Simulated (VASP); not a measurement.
# LaN (Pm-3m) in VASP: further runs

LaN is run at these levels: PBE, r2SCAN; tasks: single point.

All numbers are computed with VASP 6.6.1; they aren't measurements. Logs are shortened: lines on timing, memory, paths and dates and some standing lists are left out, and cuts for length are marked.

## Step 1: The cell of the first run

The structure is cubic, space group Pm-3m (No. 221). Conventional cell: a = 3.203 Å, b = 3.203 Å, c = 3.203 Å, α = 90.00°, β = 90.00°, γ = 90.00°. La (site symmetry m-3m) has 8 N at 2.77 Å and 6 La at 3.20 Å within 3.7 Å. Within 3.7 Å of N (site symmetry m-3m) lie 8 La at 2.77 Å and 6 N at 3.20 Å.

## Step 2: Single point, PBE (16.43 Å³/atom)

The input, INCAR:

```
PREC     = Accurate       # precision mode
ENCUT    = 600            # plane-wave cutoff, eV
EDIFF    = 1E-6           # SCF threshold, eV
ISMEAR   = -1             # smearing method
SIGMA    = 0.02           # smearing width, eV
LREAL    = False          # projectors in reciprocal space
LASPH    = True           # aspherical terms in the spheres
NELM     = 200            # most SCF steps
ALGO     = Normal         # electronic algorithm
ISIF     = 2              # what is computed and relaxed
LWAVE    = False          # write WAVECAR
LCHARG   = False          # write CHGCAR
GGA      = PE             # functional
NBANDS   = 15             # bands
GGA_COMPAT= False        
LMAXMIX  = 6              # l up to which the mixer works
```

The input, KPOINTS:

```
Automatic mesh
0
Gamma
  6 6 6
```

The input, POSCAR:

```
LaN
1.0
    3.2027118529      0.0000000000      0.0000000000
    0.0000000000      3.2027118529      0.0000000000
    0.0000000000      0.0000000000      3.2027118529
La N
1 1
Direct
    0.0000000000      0.0000000000      0.0000000000
    0.5000000000      0.5000000000      0.5000000000
```

Potentials or basis: VASP PAW PBE potentials, release 64 (La, N).

Started as:

```console
$ cat potpaw_PBE.64/La/POTCAR potpaw_PBE.64/N/POTCAR > POTCAR
$ mpirun -np 1 vasp_std > vasp.out
```

OUTCAR:

```text
PREC = Accurate
   ENCUT = 600
   EDIFF = 1E-6
   ISMEAR = -1
   LREAL = False
   LASPH = True
   NELM = 200
   ISIF = 2
   GGA = PE

 ion  position               nearest neighbor table
   1  0.000  0.000  0.000-
   2  0.500  0.500  0.500-

  LATTYP: Found a simple cubic cell.
 ALAT       =     3.2027118529

  Lattice vectors:

 A1 = (   3.2027118529,   0.0000000000,   0.0000000000)
 A2 = (   0.0000000000,   3.2027118529,   0.0000000000)
 A3 = (   0.0000000000,   0.0000000000,   3.2027118529)

Analysis of symmetry for initial positions (statically):
=====================================================================
 Subroutine PRICEL returns:
 Original cell was already a primitive cell.

 Routine SETGRP: Setting up the symmetry group for a
 simple cubic supercell.

 Subroutine GETGRP returns: Found 48 space group operations
 (whereof 48 operations were pure point group operations)
 out of a pool of 48 trial point group operations.

The static configuration has the point symmetry O_h .

Analysis of symmetry for dynamics (positions and initial velocities):
=====================================================================
 Subroutine PRICEL returns:
 Original cell was already a primitive cell.

 Routine SETGRP: Setting up the symmetry group for a
 simple cubic supercell.

 Subroutine GETGRP returns: Found 48 space group operations
 (whereof 48 operations were pure point group operations)
 out of a pool of 48 trial point group operations.

The dynamic configuration has the point symmetry O_h .

 Subroutine INISYM returns: Found 48 space group operations
 (whereof 48 operations are pure point group operations),
 and found     1 'primitive' translations

----------------------------------------------------------------------------------------

                                     Primitive cell

  volume of cell :      32.8514

  direct lattice vectors                    reciprocal lattice vectors
     3.202711853  0.000000000  0.000000000     0.312235395  0.000000000  0.000000000
     0.000000000  3.202711853  0.000000000     0.000000000  0.312235395  0.000000000
     0.000000000  0.000000000  3.202711853     0.000000000  0.000000000  0.312235395

  length of vectors
     3.202711853  3.202711853  3.202711853     0.312235395  0.312235395  0.312235395

  position of ions in fractional coordinates (direct lattice)
     0.000000000  0.000000000  0.000000000
     0.500000000  0.500000000  0.500000000

  ion indices of the primitive-cell ions
   primitive index   ion index
                 1           1
                 2           2

----------------------------------------------------------------------------------------

 KPOINTS: Automatic mesh

Automatic generation of k-mesh.
 Grid dimensions read from file:
 generate k-points for:    6    6    6

 Generating k-lattice:

  Cartesian coordinates                     Fractional coordinates (reciprocal lattice)
     0.052039232  0.000000000  0.000000000     0.166666667  0.000000000  0.000000000
     0.000000000  0.052039232  0.000000000     0.000000000  0.166666667  0.000000000
     0.000000000  0.000000000  0.052039232     0.000000000  0.000000000  0.166666667

  Length of vectors
     0.052039232  0.052039232  0.052039232

  Shift w.r.t. Gamma in fractional coordinates (k-lattice)
     0.000000000  0.000000000  0.000000000

 Subroutine IBZKPT returns following result:
 ===========================================

 Found     20 irreducible k-points:

 Following reciprocal coordinates:
            Coordinates               Weight
  0.000000  0.000000  0.000000      1.000000
  0.166667  0.000000  0.000000      6.000000
  0.333333  0.000000  0.000000      6.000000
  0.500000  0.000000  0.000000      3.000000
  0.166667  0.166667  0.000000     12.000000
  0.333333  0.166667  0.000000     24.000000
[... 12 lines left out ...]
  0.500000  0.500000  0.333333      6.000000
  0.500000  0.500000  0.500000      1.000000
   k-points           NKPTS =     20   k-points in BZ     NKDIM =     20   number of bands    NBANDS=     15
[... 46 lines left out ...]
  band No.  band energies     occupation
      1     -22.5902      2.00000
      2      -5.0298      2.00000
      3      -5.0298      2.00000
      4      -5.0298      2.00000
      5      -2.6541      2.00000
      6       9.1613      2.00000
      7       9.1613      2.00000
      8       9.8362      0.00001
      9       9.8362      0.00001
     10       9.8362      0.00001
     11      12.7698      0.00000
     12      12.7698      0.00000
     13      12.7698      0.00000
     14      13.3615      0.00000
     15      13.7010      0.00000

 k-point     2 :       0.1667    0.0000    0.0000
  band No.  band energies     occupation
      1     -22.5028      2.00000
      2      -6.0629      2.00000
      3      -4.9497      2.00000
      4      -4.9497      2.00000
      5      -2.0103      2.00000
      6       8.5452      2.00000
      7       9.3655      1.99996
      8       9.5753      1.19806
      9       9.5753      1.19806
     10      10.6088      0.00000
     11      12.6502      0.00000
     12      12.8008      0.00000
     13      12.8008      0.00000
     14      13.3112      0.00000
     15      13.5976      0.00000

 k-point     3 :       0.3333    0.0000    0.0000
  band No.  band energies     occupation
      1     -22.3193      2.00000
      2      -7.4820      2.00000
      3      -4.7830      2.00000
      4      -4.7830      2.00000
      5      -1.2177      2.00000
      6       7.0635      2.00000
      7       9.0096      2.00000
      8       9.0096      2.00000
      9       9.8711      0.00000
     10      12.1954      0.00000
     11      12.3153      0.00000
     12      12.8704      0.00000
     13      12.8704      0.00000
     14      13.2175      0.00000
     15      13.5114      0.00000
[... 271 lines left out ...]
 k-point    19 :       0.5000    0.5000    0.3333
  band No.  band energies     occupation
      1     -21.6400      2.00000
      2      -6.8077      2.00000
      3      -6.8077      2.00000
      4      -6.1828      2.00000
      5      -1.8707      2.00000
      6       6.2073      2.00000
      7       6.2073      2.00000
      8       6.3218      2.00000
      9      12.8544      0.00000
     10      12.8569      0.00000
     11      12.8569      0.00000
     12      13.2738      0.00000
     13      13.3303      0.00000
     14      13.3303      0.00000
     15      13.4005      0.00000

 k-point    20 :       0.5000    0.5000    0.5000
  band No.  band energies     occupation
      1     -21.5549      2.00000
      2      -6.6806      2.00000
      3      -6.6806      2.00000
      4      -6.6806      2.00000
      5      -1.6526      2.00000
      6       5.5939      2.00000
      7       5.5939      2.00000
      8       5.5939      2.00000
      9      12.8867      0.00000
     10      12.8867      0.00000
     11      12.8867      0.00000
     12      13.2835      0.00000
     13      13.3748      0.00000
     14      13.3748      0.00000
     15      13.3748      0.00000

------------------------ aborting loop because EDIFF is reached ----------------------------------------

  FORCE on cell =-STRESS in cart. coord.  units (eV):
  Direction    XX          YY          ZZ          XY          YZ          ZX
  --------------------------------------------------------------------------------------
  -------------------------------------------------------------------------------------
  Total       -0.7700175     -0.7700175     -0.7700175     -0.0000000     -0.0000000      0.0000000
  in kB      -37.5541188    -37.5541188    -37.5541188     -0.0000000     -0.0000000      0.0000000
  external PRESSURE =     -37.5541188 kB  Pullay stress =       0.0000000 kB

 VOLUME and BASIS-vectors are now :
 -----------------------------------------------------------------------------
  energy-cutoff  :      600.00
  volume of cell :       32.85
      direct lattice vectors                 reciprocal lattice vectors
     3.202711853  0.000000000  0.000000000     0.312235395  0.000000000  0.000000000
     0.000000000  3.202711853  0.000000000     0.000000000  0.312235395  0.000000000
     0.000000000  0.000000000  3.202711853     0.000000000  0.000000000  0.312235395

 POSITION                                       TOTAL-FORCE (eV/Angst)
 -----------------------------------------------------------------------------------
      0.00000      0.00000      0.00000         0.000000      0.000000      0.000000
      1.60136      1.60136      1.60136         0.000000      0.000000      0.000000
 -----------------------------------------------------------------------------------
    total drift:                                0.000000      0.000000      0.000000

  FREE ENERGIE OF THE ION-ELECTRON SYSTEM (eV)
  ---------------------------------------------------
  free  energy   TOTEN  =       -14.6624099926 eV

  energy  without entropy=      -14.6607320177  energy(sigma->0) =      -14.66157101
```

Run time: 17 s. Hardware: 1 thread of Intel Xeon Platinum 8259CL at 2.50GHz (Skylake/Cascade Lake), shared host; peak memory 0.17 GiB.

What came out:

```
Free energy            : -14.6624 eV
Pressure               : -3.8 GPa
Band gap on the k mesh : zero (bands 8 and 9 overlap by 0.26 eV)
```

Caveat: the cell stands under tension; spin-orbit coupling is left out, which moves the levels of the heavy elements.

## Step 3: Single point, PBE (16.90 Å³/atom)

This run uses another cell than the first one, of 16.90 Å³/atom.

The input, INCAR:

```
SYSTEM = LaN
  PREC = Accurate
  ENCUT = 600
  EDIFF = 1E-6
  ISMEAR = -1
  SIGMA = 0.02
  LREAL = .FALSE.
  LASPH = .TRUE.
  NELM = 200
  ALGO = Normal
  ISIF = 2
  LWAVE = .FALSE.
  LCHARG = .TRUE.
  GGA = PE
  LELF = .TRUE.
  LVHAR = .TRUE.
  NBANDS = 15
  GGA_COMPAT = .FALSE.
  LMAXMIX = 6
```

The input, KPOINTS:

```
Automatic mesh
0
G
  6 6 6
  0 0 0
```

The input, POSCAR:

```
LaN
1.0
    3.2335090485      0.0000000000      0.0000000000
    0.0000000000      3.2335090485      0.0000000000
    0.0000000000      0.0000000000      3.2335090485
La N
1 1
Direct
    0.0000000000      0.0000000000      0.0000000000
    0.5000000000      0.5000000000      0.5000000000
```

Potentials or basis: VASP PAW PBE potentials, release 64 (La, N).

Started as:

```console
$ cat potpaw_PBE.64/La/POTCAR potpaw_PBE.64/N/POTCAR > POTCAR
$ mpirun -np 1 vasp_std > vasp.out
```

It took 17 s on 1 thread of Intel Xeon Platinum 8259CL at 2.50GHz (Skylake/Cascade Lake), shared host; peak memory 0.17 GiB.

It converged, with:

```yaml
Free_energy: -14.6319 eV
Pressure: -6.7 GPa
Band_gap_on_the_k_mesh: zero (bands 8 and 9 overlap by 0.25 eV)
```

Levels at points of the mesh, in eV from the Fermi level:
| k point | band 6 | band 7 | band 8 | band 9 | band 10 | band 11 |
| --- | --- | --- | --- | --- | --- | --- |
| (0.00, 0.00, 0.00) | -0.38 | -0.38 | 0.24 | 0.24 | 0.24 | 3.08 |
| (0.50, 0.00, 0.00) | -3.15 | -0.82 | -0.82 | 0.64 | 2.42 | 2.84 |
| (0.50, 0.50, 0.00) | -0.93 | -0.93 | -0.04 | 1.58 | 2.72 | 3.08 |
| (0.50, 0.50, 0.50) | -3.85 | -3.85 | -3.85 | 3.18 | 3.18 | 3.18 |

Caveat: the cell stands under tension; spin-orbit coupling is left out, which moves the levels of the heavy elements.

## Step 4: Single point, r2SCAN (14.92 Å³/atom)

This run uses another cell than the first one, of 14.92 Å³/atom.

The input, POSCAR:

```
LaN
1.0
    3.1014825427      0.0000000000      0.0000000000
    0.0000000000      3.1014825427      0.0000000000
    0.0000000000      0.0000000000      3.1014825427
La N
1 1
Direct
    0.0000000000      0.0000000000      0.0000000000
    0.5000000000      0.5000000000      0.5000000000
```

The input, INCAR.step1:

```
SYSTEM = LaN
PREC = Accurate
ENCUT = 660
ISMEAR = -1
SIGMA = 0.02
LREAL = .False.
LASPH = .True.
NELM = 200
NBANDS = 15
GGA = PE
ALGO = Normal
EDIFF = 1E-5
LWAVE = .True.
LCHARG = .False.
GGA_COMPAT = .False.
LMAXMIX = 6
```

The input, INCAR.step2:

```
SYSTEM = LaN
PREC = Accurate
ENCUT = 660
EDIFF = 1E-6
ISMEAR = -1
SIGMA = 0.02
LREAL = .False.
LASPH = .True.
NELM = 200
ALGO = Normal
ISIF = 2
LWAVE = .False.
LCHARG = .True.
METAGGA = R2SCAN
LMIXTAU = .True.
LELF = .True.
LVHAR = .True.
NBANDS = 15
ISTART = 1
GGA_COMPAT = .False.
LMAXMIX = 6
```

The input, KPOINTS:

```
Automatic mesh
0
Gamma
  6 6 6
  0 0 0
```

Started as:

```console
$ cat potpaw_PBE.64/La/POTCAR potpaw_PBE.64/N/POTCAR > POTCAR
$ cp INCAR.step1 INCAR
$ mpirun -np 1 vasp_std > vasp.out
$ cp INCAR.step2 INCAR
$ mpirun -np 1 vasp_std > vasp.out
```

It took 60 s on 1 thread of Intel Xeon Platinum 8259CL at 2.50GHz (Skylake/Cascade Lake), shared host; peak memory 0.18 GiB.

The run converged. Its results:

```
Free energy            : -40.7835 eV
Pressure               : 8.8 GPa
Band gap on the k mesh : zero (bands 8 and 9 overlap by 0.34 eV)
```

Levels at points of the mesh, in eV from the Fermi level:
| k point | band 4 | band 5 | band 6 | band 7 | band 8 | band 9 | band 10 | band 11 | band 12 | band 13 |
| --- | --- | --- | --- | --- | --- | --- | --- | --- | --- | --- |
| (0.00, 0.00, 0.00) | -14.85 | -13.22 | -0.30 | -0.30 | 0.34 | 0.34 | 0.34 | 3.95 | 3.95 | 3.95 |
| (0.50, 0.00, 0.00) | -14.38 | -10.92 | -3.32 | -1.12 | -1.12 | 0.92 | 3.03 | 3.66 | 4.11 | 4.11 |
| (0.50, 0.50, 0.00) | -14.04 | -13.17 | -0.93 | -0.93 | -0.21 | 2.31 | 3.63 | 4.01 | 4.01 | 4.52 |
| (0.50, 0.50, 0.50) | -16.86 | -12.24 | -4.63 | -4.63 | -4.63 | 4.11 | 4.11 | 4.11 | 4.61 | 4.70 |

Caveat: the cell stands under pressure; the PAW data sets were made with another functional, which shifts forces and pressure a little; spin-orbit coupling is left out, which moves the levels of the heavy elements.

## Step 5: Single point, r2SCAN (15.39 Å³/atom)

This run uses another cell than the first one, of 15.39 Å³/atom.

The input, POSCAR:

```
LaN
1.0
    3.1341321267      0.0000000000      0.0000000000
    0.0000000000      3.1341321267      0.0000000000
    0.0000000000      0.0000000000      3.1341321267
La N
1 1
Direct
    0.0000000000      0.0000000000      0.0000000000
    0.5000000000      0.5000000000      0.5000000000
```

The input, INCAR.step1:

```
SYSTEM = LaN
  ALGO = Normal
  EDIFF = 1E-5
  ENCUT = 660
  GGA = PE
  GGA_COMPAT = .FALSE.
  ISMEAR = -1
  LASPH = .TRUE.
  LCHARG = .FALSE.
  LMAXMIX = 6
  LREAL = .FALSE.
  LWAVE = .TRUE.
  NBANDS = 15
  NELM = 200
  PREC = Accurate
  SIGMA = 0.02
```

The input, INCAR.step2:

```
SYSTEM = LaN
  ALGO = Normal
  EDIFF = 1E-6
  ENCUT = 660
  GGA_COMPAT = .FALSE.
  ISIF = 2
  ISMEAR = -1
  ISTART = 1
  LASPH = .TRUE.
  LCHARG = .FALSE.
  LMAXMIX = 6
  LMIXTAU = .TRUE.
  LREAL = .FALSE.
  LWAVE = .FALSE.
  METAGGA = R2SCAN
  NBANDS = 15
  NELM = 200
  PREC = Accurate
  SIGMA = 0.02
```

The input, KPOINTS:

```
k-points
0
G
  6 6 6
  0 0 0
```

Started as:

```console
$ cat potpaw_PBE.64/La/POTCAR potpaw_PBE.64/N/POTCAR > POTCAR
$ cp INCAR.step1 INCAR
$ mpirun -np 1 vasp_std > vasp.out
$ cp INCAR.step2 INCAR
$ mpirun -np 1 vasp_std > vasp.out
```

Wall time 56 s (1 thread of Intel Xeon Platinum 8259CL at 2.50GHz (Skylake/Cascade Lake), shared host); peak memory 0.18 GiB.

It converged, with:

- Free energy: -40.8209 eV
- Pressure: 3.8 GPa
- Band gap on the k mesh: zero (bands 8 and 9 overlap by 0.32 eV)

Levels at points of the mesh, in eV from the Fermi level:
```csv
k point,band 4,band 5,band 6,band 7,band 8,band 9,band 10,band 11,band 12,band 13
"(0.00, 0.00, 0.00)",-15.00,-13.16,-0.26,-0.26,0.31,0.31,0.31,3.83,3.83,3.83
"(0.50, 0.00, 0.00)",-14.58,-11.02,-3.28,-1.06,-1.06,0.91,2.97,3.54,3.97,3.97
"(0.50, 0.50, 0.00)",-14.26,-13.05,-0.94,-0.94,-0.16,2.20,3.48,3.86,3.86,4.36
"(0.50, 0.50, 0.50)",-16.89,-12.18,-4.45,-4.45,-4.45,3.97,3.97,3.97,4.44,4.53
```

Caveat: the cell stands under pressure; the PAW data sets were made with another functional, which shifts forces and pressure a little; spin-orbit coupling is left out, which moves the levels of the heavy elements.

## Step 6: Single point, PBE

This run uses another cell than the first one, of 15.87 Å³/atom.

The input, INCAR:

```
PREC = Accurate
ENCUT = 600
EDIFF = 1E-6
ISMEAR = -1
SIGMA = 0.02
LREAL = False
LASPH = True
NELM = 200
ALGO = Normal
ISIF = 2
LWAVE = False
LCHARG = False
GGA = PE
NBANDS = 15
GGA_COMPAT = False
LMAXMIX = 6
```

The input, KPOINTS:

```
regular mesh
0
Gamma
  8 8 8
```

The input, POSCAR:

```
LaN
1.0
    3.1661152757      0.0000000000      0.0000000000
    0.0000000000      3.1661152757      0.0000000000
    0.0000000000      0.0000000000      3.1661152757
La N
1 1
Direct
    0.0000000000      0.0000000000      0.0000000000
    0.5000000000      0.5000000000      0.5000000000
```

Potentials or basis: VASP PAW PBE potentials, release 64 (La, N).

Started as:

```console
$ cat potpaw_PBE.64/La/POTCAR potpaw_PBE.64/N/POTCAR > POTCAR
$ mpirun -np 1 vasp_std > vasp.out
```

Run time: 21 s. Hardware: 1 thread of Intel Xeon Platinum 8259CL at 2.50GHz (Skylake/Cascade Lake), shared host; peak memory 0.18 GiB.

Results (log left out):

- Free energy: -14.6750 eV
- Pressure: 0.3 GPa
- Band gap on the k mesh: zero (bands 8 and 9 overlap by 0.30 eV)

Levels at points of the mesh, in eV from the Fermi level:
| k point | band 4 | band 5 | band 6 | band 7 | band 8 | band 9 | band 10 | band 11 | band 12 | band 13 |
| --- | --- | --- | --- | --- | --- | --- | --- | --- | --- | --- |
| (0.00, 0.00, 0.00) | -14.54 | -12.38 | -0.55 | -0.55 | 0.20 | 0.20 | 0.20 | 3.23 | 3.23 | 3.23 |
| (0.50, 0.00, 0.00) | -14.17 | -10.45 | -3.31 | -1.00 | -1.00 | 0.56 | 2.45 | 2.98 | 3.38 | 3.38 |
| (0.50, 0.50, 0.00) | -13.88 | -12.18 | -0.99 | -0.99 | -0.18 | 1.67 | 2.91 | 3.26 | 3.26 | 3.74 |
| (0.50, 0.50, 0.50) | -16.32 | -11.36 | -4.24 | -4.24 | -4.24 | 3.37 | 3.37 | 3.37 | 3.80 | 3.88 |

Caveat: spin-orbit coupling is left out, which moves the levels of the heavy elements.

## Step 7: Overview

| level | cell | k mesh | cutoff (eV) | gap on the mesh (eV) | pressure (GPa) |
| --- | --- | --- | --- | --- | --- |
| PBE | a = 3.203 Å, 2 atoms | 6 × 6 × 6 | 600 | none | -3.8 |
| PBE | a = 3.234 Å, 2 atoms | 6 × 6 × 6 | 600 | none | -6.7 |
| r2SCAN | a = 3.101 Å, 2 atoms | 6 × 6 × 6 | 660 | none | 8.8 |
| r2SCAN | a = 3.134 Å, 2 atoms | 6 × 6 × 6 | 660 | none | 3.8 |
| PBE | a = 3.166 Å, 2 atoms | 8 × 8 × 8 | 600 | none | 0.3 |

Alike in all rows: task single point; potentials or basis VASP PAW PBE potentials, release 64 (La, N); no spin polarisation; smearing fermi-dirac 0.02 eV.

Caveats: spin-orbit coupling is left out, which moves the levels of the heavy elements; the cell stands under tension (at least some runs); the cell stands under pressure (at least some runs); the PAW data sets were made with another functional, which shifts forces and pressure a little (at least some runs).

Total energies depend on the potentials used, so only differences within one code and one set of settings carry meaning.
